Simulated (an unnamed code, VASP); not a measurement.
## WSeS (2H-WSSe monolayer) in two plane-wave programs

One calculation is typed for both programs; each brings its own data sets. How far apart do they land? Of the first pair: The structure shown is the start of the unnamed-code relaxation below; VASP solves that cell, so the two are compared at the walk's first step.

Program: the unnamed code. Level of theory: plane waves, with VASP 6.6.1 beside it; PBE with D3(BJ). Results are calculated unless marked as measured.

### 1. The structure

The cell holds 3 atoms: 1 Se, 1 W and 1 S. Its edges and angles: a = 3.250 Å, b = 3.250 Å, c = 31.010 Å, α = 90.0°, β = 90.0°, γ = 120.0°. Vacuum lies along c. The height across the vacuum is the one that the program set for its solve, not the one typed.

As a file:

```cif
data_structure
_symmetry_space_group_name_H-M 'P 1'
_symmetry_Int_Tables_number 1
_cell_length_a 3.2500
_cell_length_b 3.2500
_cell_length_c 31.0096
_cell_angle_alpha 90.000
_cell_angle_beta 90.000
_cell_angle_gamma 120.000
_cell_volume 283.66
loop_
_atom_site_label
_atom_site_type_symbol
_atom_site_fract_x
_atom_site_fract_y
_atom_site_fract_z
_atom_site_occupancy
Se1 Se 0.33333 0.66667 0.29023 1
W2 W 0.00000 0.00000 0.35185 1
S3 S 0.33333 0.66667 0.40648 1
```

### 2. The unnamed code: relaxation, PBE with D3(BJ)

The unnamed code runs on its default PAW (the set named soft_2) files.

The two programs are compared at the cell with which this relaxation starts, whose forces are those of its first step.

File input.yaml:

```yaml
crystal:
  lattice:
    - [3.25, 0.0, 0.0]
    - [-1.625, 2.8145825623, 0.0]
    - [0.0, 0.0, 21.6048128084]
  atoms:
    - { symbol: Se, position: [0.3333333333, 0.6666666667, 0.4165738477] }
    - { symbol: W, position: [0.0, 0.0, 0.5050133982] }
    - { symbol: S, position: [0.3333333333, 0.6666666667, 0.5834261523] }
  periodic: [true, true, false]
kpoints:
  mp_grid: { grid: [12, 12, 1] }
hamiltonian:
  xc: pbe
  dispersion: d3bj
scf:
  occupations: { method: fermi_dirac, width: 0.05 }
  convergence: { dr2_threshold: 1.0e-09 }
relax:
  f_tol: 0.004
  max_steps: 90
  cell: {}
output:
  write_potential: true
  write_density: true
  volumetric_format: npy
```

Command:

```console
> dft run input.yaml --threads 4 --pin off --max-ram 6144MiB --backend cpu --events-out ev --progress --plain --runs-dir out
```

Numbers of over 12 decimals in the logs are rounded to 6 here.

The log of the run:

```text
Warning: crystal.periodic: the lattice vector that does not repeat stood 0.000° off the slab's normal, 21.605 Å along it as the deck builds it. The run solves the slab on a vector along the normal, 31.010 Å long, with every atom where it was (on the deck's vector they left 18.00 Å outside them, and the widest stretch free of ions among them is 1.91 Å). A fractional position that the run reports is one of the run's ce [...]
Warning: relax.cell: scf.convergence.dr2_threshold = 1e-9 eV is looser than the 1.62082495088e-10 eV advised for a relaxation that steers and ends on the stress (1e-10 eV for each atom of the cell: 3, times the square of relax.cell.stress_2d_tol = 0.05 N/m over 13.6 Å (the atoms' height at the walk's start and 5 Å past either face), 3.675e-2 GPa, over a crystal's default 0.05). What an SCF threshold leaves in a stress goes as its square root, and in the free energy as the threshold itself, and one threshold admits the most on a small cell: [figures from the program's tests cut] Set scf.convergence.dr2_threshold to 1.62082495088e-10 eV or tighter. [rest of the remark cut]
crystal.periodic: the lattice vector that does not repeat stood 0.000° off the slab's normal, 21.605 Å along it as the deck builds it. The run solves the slab on a vector along the normal, 31.010 Å long, with every atom where it was (on the deck's vector they left 18.00 Å outside them, and the widest stretch free of ions among them is 1.91 Å). A fractional position that the run reports is one of the run's cell, which [...]
Engine: dft, aarch64-unknown-linux-gnu
Pseudopotentials: kind: paw
Pseudopotential: Se, paw, valence charge 16, recommended cutoff 420 eV (normal), Se.paw
Pseudopotential: W, paw, valence charge 14, recommended cutoff 420 eV (normal), W.paw
Pseudopotential: S, paw, valence charge 6, recommended cutoff 420 eV (normal), S.paw
Functional definition: PBE
  parameter kappa = 0.804
  parameter beta = 0.066725
  exchange = pbe_x(kappa = kappa, mu = beta*pi^2/3)
  correlation = pbe_c(beta = beta)
Crystal: 3 atoms, lattice volume = 283.657 Å³
Basis set: ecut = 420 eV, 5647 PW (Γ), exchange–correlation on 48×48×432 points (8 copies of the dense FFT grid, shifted against one another)
Bands: 22, of which v1, the nominal top of the filled ones, is band 18 counted from 1 (17 counted from 0)
Symmetry: 6 space group operations
Space group: P3m1 (ITA 156), of the structure as read, at distance tolerance 6.6e-5 Å
[...]
SCF iter   7: F=—  HF=-16758.980436 eV  |F-HF|=—  |Δ(HF+E_count)|=   1.06e-7  Δρ=3.73e-6  dr2=7.61e-8  ethr=3.92e-9  ⟨swp⟩=2.9  Hψ=647  notcnv=0
SCF iter   8: F=—  HF=-16758.980436 eV  |F-HF|=—  |Δ(HF+E_count)|=   2.05e-8  Δρ=1.10e-6  dr2=3.13e-9  ethr=2.11e-10  ⟨swp⟩=3.7  Hψ=827  notcnv=0
SCF iter   9: F=-16758.980436 eV  HF=-16758.980436 eV  |F-HF|=2.10e-9  |Δ(HF+E_count)|=   9.44e-9  Δρ=2.73e-7  dr2=3.01e-10  ethr=2.78e-12  ⟨swp⟩=13.6  Hψ=3420  notcnv=0
SCF 3 converged in 9 iterations: F = -16758.980436 eV  dr2 = 3.01e-10
relax step   3: F+E_penalty+E_count = -16758.98043557 eV  Δ(F+E_penalty+E_count) = -1.450e-2 eV  max|allowed force component| = 7.361e-2 eV/Å  Δτ_max = 0.0215 Å  P = -0.143 N/m  Ω = 278.751 Å³  energy of the carried Pulay correction = +1.491e-4 eV  fix = [c, alpha, beta]  reactions: c -0.000 N/m  (9 SCF iters, accepted)
[...]
relax step   4: F+E_penalty+E_count = -16758.98063039 eV  Δ(F+E_penalty+E_count) = -1.948e-4 eV  max|allowed force component| = 1.365e-2 eV/Å  Δτ_max = 0.0037 Å  P = +0.042 N/m  Ω = 278.605 Å³  energy of the carried Pulay correction = +1.536e-4 eV  fix = [c, alpha, beta]  reactions: c +0.000 N/m  (7 SCF iters, accepted)
[...]
relax step   5: F+E_penalty+E_count = -16758.98063618 eV  Δ(F+E_penalty+E_count) = -5.795e-6 eV  max|allowed force component| = 1.223e-3 eV/Å  Δτ_max = 0.0005 Å  P = -0.001 N/m  Ω = 278.671 Å³  energy of the carried Pulay correction = +1.516e-4 eV  fix = [c, alpha, beta]  reactions: c -0.000 N/m  (6 SCF iters, accepted)
[...]
relax step   6: F+E_penalty+E_count = -16758.98045903 eV  Δ(F+E_penalty+E_count) = +1.772e-4 eV  max|allowed force component| = 1.144e-3 eV/Å  Δτ_max = 0.0000 Å  P = +0.001 N/m  Ω = 278.671 Å³  fix = [c, alpha, beta]  reactions: c +0.000 N/m  stress off target by 1.31e-3 N/m on what of the cell is left free  SCF on the basis re-selected at this cell (its energy is not comparable with the rows above)  (5 SCF iters)
basis re-selected at this cell: Δ(F+E_penalty+E_count) = +1.772e-4 eV, ΔP = +0.003 N/m vs the last step (what re-selecting the basis moved, of the pressure what is left beyond the Pulay correction that the steps carried, after the strain that the cell walked since its last selection, with what the two solves' SCF thresholds leave and, on support functions, any second-order correction that the steps lacked; it is no m [...]
SCF converged after 5 iterations
Free energy (F): -16758.980459 eV
Harris-Foulkes:  -16758.980459 eV  (|F-HF|=3.71e-10)
Internal energy: -16758.980459 eV  (E = F + TS)
E sigma→0 (E₀):  -16758.980459 eV
Fermi energy:    -4.528096 eV
--- Per-component energies (eV) ---
  E_band       = -1141.772265
  E_kinetic    = 677.653030
  E_local      = -84854.380271  (includes V_loc(G=0)·N_el)
  E_nonlocal   = -566.421759
  E_hartree    = 41969.211058
  E_xc         = -469.179603
  E_vxc        = -425.657027  (∫ρ·V_xc dr)
  E_paw        = -11074.258168  (= ΣΔE_a)
  E_vpaw       = 88.611213  (= ΣTr[D̂ρ^β])
  E_aug_tail   = -0.000668  (compensation charges beyond the density's cutoff)
  E_ewald      = 37559.367222
  E_disp       = -0.971299  (pairwise vdW)
  E_smearing   = -0.000000  (= −TS)
  E_closure    = 0.000000  (closes the sum)
  Σ components = -16758.980459   (vs F -16758.980459, Δ=0.00e0)
--- Forces (eV/Å), atoms counted from 1 ---
  atom   1  Se     0.00000000    -0.00000000     0.00067361
  atom   2  W      0.00000000     0.00000000     0.00047539
  atom   3  S      0.00000000    -0.00000000    -0.00114225
  max |Σ_I F_I| component: 6.75e-6 eV/Å
--- 2D stress c σ (N/m, compression-positive) ---
        0.001308       0.000000      -0.000000
        0.000000       0.001308      -0.000000
       -0.000000      -0.000000       0.000000
  P = ½ c Tr σ = 0.0013 N/m
--- Band table (eV; the first three rows and the last of 19) ---
  k-point 0: bands = [... 14 lower, -7.7012, -6.6056, -6.6056, -5.5452, -2.4178, -2.4178, -2.1755, -2.1755]
  k-point 1: bands = [... 14 lower, -7.8368, -6.7595, -6.6423, -5.5795, -2.6239, -2.5326, -2.3713, -2.1504]
  k-point 2: bands = [... 14 lower, -7.8160, -7.0253, -6.8237, -5.7933, -3.2031, -2.6182, -2.5821, -1.7358]
  k-point 18: bands = [... 14 lower, -9.1916, -8.6924, -7.7692, -5.3932, -3.5803, -2.3291, -1.5779, -0.0598]
  the weakly bound empty levels are not read free of the cell's end (no_gap_told)
--- Relaxed structure (5 steps of the walk, 5 accepted, 1 SCFs on fresh bases) ---
  F+E_penalty+E_count = -16758.98045903 eV   max|allowed force component| = 1.144e-3 eV/Å   (the final SCF, on the basis selected at the relaxed cell)
  cell:  # Å, volume = 278.6709 Å³
    - [3.221308, 0.0, 0]
    - [-1.610654, 2.789735, 0]
    - [0, 0, 31.009626]
  atoms:
    - { symbol: Se, position: [0.333333, 0.666667, 0.295996] }
    - { symbol: W, position: [0, -3.700743415524894e-17, 0.351408] }
    - { symbol: S, position: [0.333333, 0.666667, 0.401158] }
```

It took 17 s on 4 threads of Arm Neoverse V2, shared host.

Reading the cycles: dr2 is the Hartree energy of the density residual (eV), the measure of convergence; HF is the Harris–Foulkes estimate of the energy, which meets the free energy F at convergence.

### 3. VASP: single point, PBE with D3(BJ), start cell, pair 1

The same cell, functional, mesh and smearing now go to VASP, with its own data sets.

Lines of VASP's logs that name or quote its potential files are left out.

File INCAR:

```
SYSTEM = WSeS
PREC = Accurate
ENCUT = 520
EDIFF = 1E-06
NELM = 120
ISMEAR = -1
SIGMA = 0.05
LREAL = .FALSE.
ALGO = Normal
GGA = PE
IVDW = 12
NBANDS = 15
LASPH = .TRUE.
LORBIT = 11
LWAVE = .FALSE.
LCHARG = .FALSE.
ISIF = 2
LDIPOL = .TRUE.
IDIPOL = 3
DIPOL = 0.5 0.5 0.35
LVHAR = .TRUE.
GGA_COMPAT = .FALSE.
EFERMI = MIDGAP
NELMDL = -8
```

File POSCAR:

```
WSeS
1.0
    3.2500000000      0.0000000000      0.0000000000
   -1.6250000000      2.8145830000      0.0000000000
    0.0000000000      0.0000000000     31.0096260000
Se W S
1 1 1
Direct
    0.3333332149      0.6666664298      0.2902324588
    0.0000000000      0.0000000000      0.3518494547
    0.3333332149      0.6666664298      0.4064806522
```

File KPOINTS:

```
Automatic mesh
0
Gamma
12 12 1
0 0 0
```

PAW data sets: Se, W and S (PBE family, release 64).

Command:

```console
> mpirun -np 1 vasp_std
```

The log of the run:

```text
[banner, memory and clock lines left out]
running    1 mpi-ranks, on    1 nodes
 distrk:  each k-point on    1 cores,    1 groups
 distr:  one band on    1 cores,    1 groups

 POSCAR found type information on POSCAR SeW S
 POSCAR found :  3 types and       3 ions
 LDA part: xc-table for (Slater+PW92), standard interpolation
 POSCAR, INCAR and KPOINTS ok, starting setup
 FFT: planning ... GRIDC
 FFT: planning ... GRID_SOFT
 FFT: planning ... GRID
 WAVECAR not read
 entering main loop
       N       E                     dE             d eps       ncg     rms          rms(c)
DAV:   1     0.128436831969E+03    0.12844E+03   -0.53752E+03   570   0.822E+02
DAV:   2    -0.622700397725E+01   -0.13466E+03   -0.12691E+03   996   0.152E+02
DAV:   3    -0.233387390660E+02   -0.17112E+02   -0.16965E+02   794   0.678E+01
DAV:   4    -0.236929006878E+02   -0.35416E+00   -0.35228E+00   767   0.124E+01
DAV:   5    -0.237009574267E+02   -0.80567E-02   -0.80536E-02   798   0.175E+00
DAV:   6    -0.237012143756E+02   -0.25695E-03   -0.25694E-03   745   0.322E-01
DAV:   7    -0.237012276977E+02   -0.13322E-04   -0.13322E-04   842   0.697E-02
DAV:   8    -0.237012283372E+02   -0.63959E-06   -0.63965E-06   720   0.148E-02    0.195E+01
DAV:   9    -0.225956034696E+02    0.11056E+01   -0.41355E+00   902   0.152E+01    0.789E+00
DAV:  10    -0.224881258903E+02    0.10748E+00   -0.35456E+00   749   0.134E+01    0.591E+00
DAV:  11    -0.221657287097E+02    0.32240E+00   -0.56242E-01   760   0.642E+00    0.654E-01
DAV:  12    -0.221645601239E+02    0.11686E-02   -0.82340E-02   794   0.227E+00    0.327E-01
DAV:  13    -0.221630366536E+02    0.15235E-02   -0.10562E-02   759   0.787E-01    0.158E-01
DAV:  14    -0.221623932780E+02    0.64338E-03   -0.19358E-03   815   0.277E-01    0.109E-01
[...]
DAV:  19    -0.221621889144E+02   -0.13893E-03   -0.20258E-05   752   0.236E-02    0.977E-03
DAV:  20    -0.221623062332E+02   -0.11732E-03   -0.10578E-05   745   0.164E-02    0.868E-03
DAV:  21    -0.221623557713E+02   -0.49538E-04   -0.25177E-06   709   0.904E-03    0.403E-03
DAV:  22    -0.221623748488E+02   -0.19078E-04   -0.38577E-07   657   0.410E-03    0.140E-03
DAV:  23    -0.221623934491E+02   -0.18600E-04   -0.69857E-07   562   0.284E-03    0.100E-03
DAV:  24    -0.221623964697E+02   -0.30205E-05   -0.88416E-08   649   0.121E-03    0.809E-04
DAV:  25    -0.221624034115E+02   -0.69419E-05   -0.22461E-07   546   0.151E-03    0.507E-04
DAV:  26    -0.221624042553E+02   -0.84374E-06   -0.17080E-08   572   0.562E-04
   1 F= -.23080194E+02 E0= -.23080194E+02  d E =-.384550E-06
```

(Continued in part 2 of 2.)

[Lines on the potential files, build, host, timing and source positions are cut from VASP's logs without a mark.]

[Logs are printed without paths, hosts, clocks, repeated set-up lines and the standing remarks that a program may print on its own settings, such as how far it seeks lower states.]

[Hosts, paths, dates, database ids (printed as entryN), source tags and the programs' standing remarks are cut or masked in the printed files.]

[VASP runs that did not converge can be left out without a line of their own.]
